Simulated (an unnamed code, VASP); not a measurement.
## Si2WN4 in two plane-wave programs

One calculation is typed for both programs; each brings its own data sets. How far apart do they land? The cell is taken from a series of runs on this material, whose earlier steps may have relaxed, scaled, displaced or heated it; both programs get it as it stands.

Method: plane waves, with VASP 6.6.1 beside it; PBEsol, spin-orbit coupling, in the unnamed code.

## (1) The structure

The cell holds 14 atoms: 2 W, 8 N and 4 Si. Its edges and angles: a = 2.885 Å, b = 2.885 Å, c = 56.300 Å, α = 90.0°, β = 90.0°, γ = 120.0°. It derives from N4Si2W1. Vacuum lies along c.

As a file:

```xyz
14
Lattice="2.8846 0.0000 0.0000 -1.4423 2.4981 0.0000 0.0000 0.0000 56.3000" Properties=species:S:1:pos:R:3
W     0.0000    0.0000   23.3471
W     0.0000    0.0000   32.9529
N     0.0000    1.6654   24.5880
N     0.0000    1.6654   22.1050
N     1.4423    0.8327   26.8170
N     1.4423    0.8327   19.8628
N     1.4423    0.8327   34.1950
N     1.4423    0.8327   31.7120
N     0.0000    1.6654   36.4372
N     0.0000    1.6654   29.4830
Si    0.0000    1.6654   26.3214
Si    0.0000    1.6654   20.3699
Si    1.4423    0.8327   35.9301
Si    1.4423    0.8327   29.9786
```

## (2) VASP: single point, PBEsol, spin-orbit coupling

A single point takes one fixed geometry, so differences don't come from the geometry; what else differs is listed under the comparison.

Lines of VASP's logs that name or quote its potential files are left out.

INCAR reads:

```
SYSTEM = Si2WN4
PREC = Accurate
ENCUT = 520
EDIFF = 1E-06
NELM = 200
ISMEAR = 0
SIGMA = 0.01
LREAL = .FALSE.
ALGO = Normal
GGA = PS
LNONCOLLINEAR = .TRUE.
MAGMOM = 0 0 0 0 0 0 0 0 0 0 0 0 0 0 0 0 0 0 0 0 0 0 0 0 0 0 0 0 0 0 0 0 0 0 0 0 0 0 0 0 0 0
NBANDS = 96
GGA_COMPAT = .FALSE.
LASPH = .TRUE.
LSORBIT = .TRUE.
LMAXMIX = 4
LORBIT = 11
LWAVE = .FALSE.
LCHARG = .FALSE.
ISIF = 2
LDIPOL = .TRUE.
IDIPOL = 3
DIPOL = 0.5 0.5 0.5
LVHAR = .TRUE.
EFERMI = MIDGAP
NELMDL = -8
KPAR = 4
```

POSCAR reads:

```
Si2WN4
1.0
    2.8846045649      0.0000000000      0.0000000000
   -1.4423022824      2.4981408331      0.0000000000
    0.0000000000      0.0000000000     56.3000000000
W N Si
2 8 4
Direct
    0.0000000000      0.0000000000      0.4146909965
    0.0000000000      0.0000000000      0.5853090035
    0.3333333333      0.6666666667      0.4367318954
    0.3333333333      0.6666666667      0.3926288742
    0.6666666667      0.3333333333      0.4763229535
    0.6666666667      0.3333333333      0.3528021674
    0.6666666667      0.3333333333      0.6073711258
    0.6666666667      0.3333333333      0.5632681046
    0.3333333333      0.6666666667      0.6471978326
    0.3333333333      0.6666666667      0.5236770465
    0.3333333333      0.6666666667      0.4675196504
    0.3333333333      0.6666666667      0.3618092431
    0.6666666667      0.3333333333      0.6381907569
    0.6666666667      0.3333333333      0.5324803496
```

KPOINTS reads:

```
Automatic mesh
0
Gamma
9 9 1
0 0 0
```

PAW data sets: W, N and Si (PBE family, release 64).

On the command line:

```bash
> mpirun -np 4 vasp_ncl
```

Numbers of over 12 decimals in the logs are rounded to 6 here.

The log of the run:

```text
[banner, memory and clock lines left out]
running    4 mpi-ranks, on    1 nodes
 distrk:  each k-point on    1 cores,    4 groups
 distr:  one band on    1 cores,    1 groups

 POSCAR found type information on POSCAR W N Si
 POSCAR found :  3 types and      14 ions
|                                                                             |
|               ----> ADVICE to this user running VASP <----                  |
|                                                                             |
|     You enforced a specific xc type in the INCAR file but a different       |
|     [... a line on the potential file left out ...]
|     I HOPE YOU KNOW WHAT YOU ARE DOING!                                     |
|                                                                             |

 LDA part: xc-table for (Slater+PW92), standard interpolation
|                                                                             |
|           W    W    AA    RRRRR   N    N  II  N    N   GGGG   !!!           |
|           W    W   A  A   R    R  NN   N  II  NN   N  G    G  !!!           |
|           W    W  A    A  R    R  N N  N  II  N N  N  G       !!!           |
|           W WW W  AAAAAA  RRRRR   N  N N  II  N  N N  G  GGG   !            |
|           WW  WW  A    A  R   R   N   NN  II  N   NN  G    G                |
|           W    W  A    A  R    R  N    N  II  N    N   GGGG   !!!           |
|                                                                             |
|     One of the lattice vectors is very long (>50 A), but AMIN is rather     |
|     large. This can spoil convergence since charge sloshing might occur     |
|     along the long lattice vector. If problems with convergence are         |
|     observed, try to decrease AMIN to a smaller value (e.g. 0.01).          |
|     Note: This warning only applies if the self-consistency cycle is        |
|     used.                                                                   |
|                                                                             |

 POSCAR, INCAR and KPOINTS ok, starting setup
 FFT: planning ... GRIDC
 FFT: planning ... GRID_SOFT
 FFT: planning ... GRID
 WAVECAR not read
 entering main loop
       N       E                     dE             d eps       ncg     rms          rms(c)
DAV:   1     0.571435996551E+03    0.57144E+03   -0.28126E+04  2392   0.115E+03
DAV:   2    -0.638203569707E+02   -0.63526E+03   -0.60452E+03  3184   0.298E+02
DAV:   3    -0.149574064466E+03   -0.85754E+02   -0.84865E+02  2824   0.112E+02
DAV:   4    -0.152687724612E+03   -0.31137E+01   -0.30924E+01  3056   0.247E+01
DAV:   5    -0.152792600972E+03   -0.10488E+00   -0.10460E+00  3072   0.394E+00
DAV:   6    -0.152796479015E+03   -0.38780E-02   -0.38750E-02  3032   0.801E-01
DAV:   7    -0.152796660516E+03   -0.18150E-03   -0.18145E-03  3088   0.156E-01
DAV:   8    -0.152796669588E+03   -0.90711E-05   -0.90698E-05  2960   0.350E-02    0.618E+01
DAV:   9    -0.135668796882E+03    0.17128E+02   -0.65409E+01  2920   0.343E+01    0.206E+01
DAV:  10    -0.135265509862E+03    0.40329E+00   -0.58762E+00  2928   0.126E+01    0.178E+01
DAV:  11    -0.134988828706E+03    0.27668E+00   -0.40696E-01  2864   0.447E+00    0.282E+00
DAV:  12    -0.134986558718E+03    0.22700E-02   -0.25561E-01  2904   0.230E+00    0.149E+00
DAV:  13    -0.134985577711E+03    0.98101E-03   -0.18866E-02  2856   0.792E-01    0.136E+00
DAV:  14    -0.134984499411E+03    0.10783E-02   -0.63733E-03  2968   0.351E-01    0.682E-01
[...]
DAV:  24    -0.134984955582E+03   -0.21304E-04   -0.56532E-07  2248   0.287E-03    0.234E-03
DAV:  25    -0.134985003936E+03   -0.48354E-04   -0.11210E-06  2136   0.344E-03    0.795E-04
DAV:  26    -0.134985021825E+03   -0.17888E-04   -0.33343E-07  2000   0.216E-03    0.885E-04
DAV:  27    -0.134985036347E+03   -0.14522E-04   -0.34764E-07  2016   0.144E-03    0.724E-04
DAV:  28    -0.134985039285E+03   -0.29375E-05   -0.32427E-08  1784   0.651E-04    0.359E-04
DAV:  29    -0.134985041525E+03   -0.22409E-05   -0.34732E-08  1728   0.576E-04    0.147E-04
DAV:  30    -0.134985044152E+03   -0.26263E-05   -0.55312E-08  1768   0.596E-04    0.169E-04
DAV:  31    -0.134985044732E+03   -0.58017E-06   -0.12553E-08  1696   0.344E-04
   1 F= -.13498504E+03 E0= -.13498504E+03  d E =0.000000E+00  mag=     0.0000     0.0000     0.0000
```

From OUTCAR (step 2):

```text
ion  position               nearest neighbor table
   1  0.000  0.000  0.415-   3 2.08   3 2.08   3 2.08   4 2.08   4 2.08   4 2.08
   2  0.000  0.000  0.585-   8 2.08   8 2.08   8 2.08   7 2.08   7 2.08   7 2.08
   3  0.333  0.667  0.437-  11 1.73   1 2.08   1 2.08   1 2.08
   4  0.333  0.667  0.393-  12 1.74   1 2.08   1 2.08   1 2.08
   5  0.667  0.333  0.476-  11 1.74  11 1.74  11 1.74
   6  0.667  0.333  0.353-  12 1.74  12 1.74  12 1.74
   7  0.667  0.333  0.607-  13 1.74   2 2.08   2 2.08   2 2.08
   8  0.667  0.333  0.563-  14 1.73   2 2.08   2 2.08   2 2.08
   9  0.333  0.667  0.647-  13 1.74  13 1.74  13 1.74
  10  0.333  0.667  0.524-  14 1.74  14 1.74  14 1.74
  11  0.333  0.667  0.468-   3 1.73   5 1.74   5 1.74   5 1.74
  12  0.333  0.667  0.362-   4 1.74   6 1.74   6 1.74   6 1.74
  13  0.667  0.333  0.638-   7 1.74   9 1.74   9 1.74   9 1.74
  14  0.667  0.333  0.532-   8 1.73  10 1.74  10 1.74  10 1.74

  LATTYP: Found a hexagonal cell.
 ALAT       =     2.8846045649
 C/A-ratio  =    19.5174065399

 Subroutine GETGRP returns: Found 12 space group operations
 (whereof 12 operations were pure point group operations)

The static configuration has the point symmetry D_3d.

 Found     12 irreducible k-points:

   k-points           NKPTS =     12   k-points in BZ     NKDIM =     12   number of bands    NBANDS=     96

   dimension x,y,z NGX =    24 NGY =   24 NGZ =  420
   dimension x,y,z NGXF=    48 NGYF=   48 NGZF=  840

   ENCUT  =  520.0 eV  38.22 Ry    6.18 a.u.   5.36  5.36104.68*2*pi/ulx,y,z

   NELECT =      68.0000    total number of electrons

 k-points in reciprocal lattice and weights: Automatic mesh
   0.00000000  0.00000000  0.00000000       0.012
   0.11111111 -0.00000000  0.00000000       0.074
   0.22222222 -0.00000000  0.00000000       0.074
   0.33333333  0.00000000  0.00000000       0.074
   0.44444444 -0.00000000  0.00000000       0.074
   0.11111111  0.11111111  0.00000000       0.074
   0.22222222  0.11111111  0.00000000       0.148
   0.33333333  0.11111111  0.00000000       0.148
   0.44444444  0.11111111  0.00000000       0.074
   0.22222222  0.22222222  0.00000000       0.074
   0.33333333  0.22222222  0.00000000       0.148
   0.33333333  0.33333333  0.00000000       0.025

 dipolmoment           0.000000      0.000000     -0.000000 electrons x Angstroem

 average (electrostatic) potential at core
       1 -46.2140       2 -46.2140       3 -69.4256       4 -69.4243       5 -69.5521
       6 -69.4945       7 -69.4243       8 -69.4256       9 -69.4945      10 -69.5521
      11 -90.5524      12 -90.5040      13 -90.5040      14 -90.5524

 E-fermi :   0.4806

 k-point     1 :       0.0000    0.0000    0.0000
  band No.  band energies     occupation
    ...
     64      -2.7875      1.00000
     65      -0.6242      1.00000
     66      -0.6242      1.00000
     67      -0.5047      1.00000
     68      -0.5047      1.00000
     69       2.1881      0.00000
     70       2.1881      0.00000
     71       2.1896      0.00000
     72       2.1896      0.00000
     73       2.5291      0.00000
    ...

 k-point     2 :       0.1111   -0.0000    0.0000
  band No.  band energies     occupation
    ...
     64      -2.7691      1.00000
     65      -0.8988      1.00000
     66      -0.8988      1.00000
     67      -0.8498      1.00000
     68      -0.8498      1.00000
     69       2.0543      0.00000
     70       2.0543      0.00000
     71       2.1223      0.00000
     72       2.1223      0.00000
     73       2.4358      0.00000
    ...

 k-point     3 :       0.2222   -0.0000    0.0000
  band No.  band energies     occupation
    ...
     64      -2.8591      1.00000
     65      -1.7041      1.00000
     66      -1.7041      1.00000
     67      -1.6829      1.00000
     68      -1.6829      1.00000
     69       2.1910      0.00000
     70       2.1910      0.00000
     71       2.2636      0.00000
     72       2.2636      0.00000
     73       2.5278      0.00000
    ...

  Total        3.5516609      3.5516609      3.0168507      0.0000000     -0.0000000     -0.0000000
  in kB       14.0258916     14.0258916     11.9138686      0.0000000     -0.0000000     -0.0000000
  external PRESSURE =      13.3218839 kB  Pullay stress =       0.0000000 kB

  energy-cutoff  :      520.00
  volume of cell :      405.71
      direct lattice vectors                 reciprocal lattice vectors
     2.884604565  0.000000000  0.000000000     0.346667967  0.200148844  0.000000000
    -1.442302282  2.498140833  0.000000000     0.000000000  0.400297688  0.000000000
     0.000000000  0.000000000 56.300000000     0.000000000  0.000000000  0.017761989

 POSITION                                       TOTAL-FORCE (eV/Angst)
 -----------------------------------------------------------------------------------
      0.00000      0.00000     23.34710        -0.000000     -0.000000     -0.039824
      0.00000      0.00000     32.95290        -0.000000      0.000000      0.039824
     -0.00000      1.66543     24.58801        -0.000000      0.000000      0.083252
     -0.00000      1.66543     22.10501         0.000000     -0.000000     -0.100425
      1.44230      0.83271     26.81698        -0.000000      0.000000      0.008893
      1.44230      0.83271     19.86276        -0.000000      0.000000     -0.041595
      1.44230      0.83271     34.19499        -0.000000      0.000000      0.100425
      1.44230      0.83271     31.71199         0.000000     -0.000000     -0.083252
     -0.00000      1.66543     36.43724        -0.000000      0.000000      0.041595
     -0.00000      1.66543     29.48302         0.000000     -0.000000     -0.008893
     -0.00000      1.66543     26.32136        -0.000000      0.000000      0.004891
     -0.00000      1.66543     20.36986        -0.000000      0.000000     -0.095969
      1.44230      0.83271     35.93014        -0.000000     -0.000000      0.095969
      1.44230      0.83271     29.97864        -0.000000      0.000000     -0.004891
 -----------------------------------------------------------------------------------
    total drift:                               -0.000000      0.000000     -0.000000

  FREE ENERGIE OF THE ION-ELECTRON SYSTEM (eV)
  ---------------------------------------------------
  free  energy   TOTEN  =      -134.9850447319 eV

  energy  without entropy=     -134.9850447319  energy(sigma->0) =     -134.98504473

 vacuum level on the upper side and lower side of the slab         4.613         4.613

 Spin-Orbit-Coupling matrix elements
 Ion:    1  E_soc:     -0.3146470
 Ion:    2  E_soc:     -0.3146470
 Ion:    3  E_soc:     -0.0002856
 Ion:    4  E_soc:     -0.0002851
 Ion:    5  E_soc:     -0.0000483
 Ion:    6  E_soc:     -0.0000481
 Ion:    7  E_soc:     -0.0002851
 Ion:    8  E_soc:     -0.0002856
 Ion:    9  E_soc:     -0.0000481
 Ion:   10  E_soc:     -0.0000483
 Ion:   11  E_soc:     -0.0002493
 Ion:   12  E_soc:     -0.0002489
 Ion:   13  E_soc:     -0.0002489
 Ion:   14  E_soc:     -0.0002493

 total charge
# of ion       s       p       d       tot
------------------------------------------
    1        0.616   0.941   4.452   6.008
    2        0.616   0.941   4.452   6.008
    3        1.230   2.597   0.000   3.827
    4        1.230   2.595   0.000   3.825
    5        1.224   2.694   0.000   3.917
    6        1.223   2.684   0.000   3.907
    7        1.230   2.595   0.000   3.825
    8        1.230   2.597   0.000   3.827
    9        1.223   2.684   0.000   3.907
   10        1.224   2.694   0.000   3.917
   11        0.688   0.986   0.000   1.674
   12        0.687   0.984   0.000   1.671
   13        0.687   0.984   0.000   1.671
   14        0.688   0.986   0.000   1.674
--------------------------------------------------
tot         13.794  26.961   8.904  49.659

 magnetization (x)
# of ion       s       p       d       tot
------------------------------------------
    1        0.000  -0.000   0.000  -0.000
    2        0.000  -0.000   0.000  -0.000
    3        0.000   0.000   0.000   0.000
    4        0.000   0.000   0.000   0.000
    5       -0.000   0.000   0.000  -0.000
    6        0.000   0.000   0.000   0.000
    7        0.000   0.000   0.000   0.000
    8       -0.000   0.000   0.000  -0.000
    9        0.000   0.000   0.000   0.000
   10        0.000   0.000   0.000   0.000
   11       -0.000   0.000   0.000   0.000
   12        0.000   0.000   0.000   0.000
   13        0.000  -0.000   0.000  -0.000
   14       -0.000   0.000   0.000   0.000
--------------------------------------------------
tot          0.000   0.000   0.000   0.000

 magnetization (y)
# of ion       s       p       d       tot
------------------------------------------
    1       -0.000   0.000  -0.000  -0.000
    2       -0.000   0.000   0.000   0.000
    3        0.000   0.000   0.000   0.000
    4       -0.000  -0.000   0.000  -0.000
    5        0.000   0.000   0.000   0.000
    6       -0.000  -0.000   0.000  -0.000
    7        0.000  -0.000   0.000   0.000
    8        0.000   0.000   0.000   0.000
    9       -0.000  -0.000   0.000  -0.000
   10        0.000   0.000   0.000   0.000
   11        0.000   0.000   0.000   0.000
   12        0.000   0.000   0.000   0.000
   13        0.000   0.000   0.000   0.000
   14        0.000   0.000   0.000   0.000
--------------------------------------------------
tot          0.000  -0.000   0.000  -0.000

 magnetization (z)
# of ion       s       p       d       tot
------------------------------------------
    1        0.000   0.000   0.000   0.000
    2        0.000   0.000   0.000   0.000
    3        0.000   0.000   0.000   0.000
    4        0.000   0.000   0.000   0.000
    5        0.000   0.000   0.000   0.000
    6        0.000   0.000   0.000   0.000
    7        0.000   0.000   0.000   0.000
    8        0.000   0.000   0.000   0.000
    9        0.000   0.000   0.000   0.000
   10        0.000   0.000   0.000   0.000
   11        0.000   0.000   0.000   0.000
   12        0.000   0.000   0.000   0.000
   13        0.000   0.000   0.000   0.000
   14        0.000   0.000   0.000   0.000
--------------------------------------------------
tot          0.000   0.000   0.000   0.000

[... 3 further parts left out ...]
```

This run has no spin polarisation, so a moment on W, if there is one, isn't seen.

[end of part 1 of 2]

[Lines on the potential files, build, host, timing and source positions are cut from VASP's logs without a mark.]

[Logs are printed without paths, hosts, clocks, repeated set-up lines and the standing remarks that a program may print on its own settings, such as how far it seeks lower states.]

[Hosts, paths, dates, database ids (printed as entryN), source tags and the programs' standing remarks are cut or masked in the printed files.]

[VASP runs that did not converge can be left out without a line of their own.]
